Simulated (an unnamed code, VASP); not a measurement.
**Two plane-wave programs on NbBr**

File POSCAR:

```
NbBr
1.0
    0.0000000000      2.7453220000      2.7453220000
    2.7453220000      0.0000000000      2.7453220000
    2.7453220000      2.7453220000      0.0000000000
Nb Br
1 1
Direct
    0.0000000000      0.0000000000      0.0000000000
    0.5000000000      0.5000000000      0.5000000000
```

INCAR.step1

```
ALGO = Normal
EDIFF = 1E-4
ENCUT = 520
GGA = PE
ISMEAR = -1
LASPH = T
LCHARG = F
LREAL = F
LWAVE = T
NBANDS = 17
NELM = 80
PREC = Accurate
SIGMA = 0.1
```

The input INCAR.step2:

```
ALGO = Normal
EDIFF = 1E-6
ENCUT = 520
ISIF = 2
ISMEAR = -1
ISTART = 1
LASPH = T
LCHARG = T
LELF = T
LMIXTAU = T
LREAL = F
LVHAR = T
LWAVE = F
METAGGA = R2SCAN
NBANDS = 17
NELM = 80
PREC = Accurate
SIGMA = 0.1
```

File KPOINTS:

```
k-points
0
Gamma
  6 6 6
```

Input for the unnamed code:

```yaml
crystal:
  lattice:
    - [0.0, 2.745322, 2.745322]
    - [2.745322, 0.0, 2.745322]
    - [2.745322, 2.745322, 0.0]
  atoms:
    - { symbol: Nb, position: [0.0, 0.0, 0.0] }
    - { symbol: Br, position: [0.5, 0.5, 0.5] }
  symmetry: { tolerance: 0.0003 }
kpoints:
  mp_grid: { grid: [6, 6, 6], shift: [0, 0, 0] }
magnetization:
  spin_polarized: false
scf:
  occupations: { method: fermi_dirac }
  initial_density: { chi_scale: 0.1 }
hamiltonian:
  pseudopotentials: { kind: paw }
  xc: r2scan
basis:
  ecutwfc: 500
output:
  forces: true
  stress: true
  eigenvalues: true
  write_density: true
  write_potential: true
  elf: true
  volumetric_format: npy
```

The cell was built by a generator and needn't be a form met in nature.

Alike in both runs: task single point; functional r2SCAN; k mesh 6 × 6 × 6; no spin polarisation.

|  | VASP | unnamed code |
| --- | --- | --- |
| version | VASP 6.6.1 | unnamed code |
| potentials or method | VASP PAW PBE potentials, release 64 (Nb_sv, Br) | PAW plane waves |
| plane-wave cutoff (eV) | 520 | 500 |
| occupations | fermi-dirac, width 0.1 eV | fermi-dirac |
| valence electrons in the cell | 20 | 20 |

VASP gave:

```
gap on the k mesh at the Fermi level (eV) : none
pressure (GPa)                            : -4.5
```

Problem. What did the unnamed code give for the same quantities?

Solution. gap on the k mesh at the Fermi level (eV): none; pressure (GPa): -4.4.

A gap of «none» marks a metal or a gap that the smearing closes.

Caveats: the PAW data sets were made with another functional, which shifts forces and pressure a little (VASP).
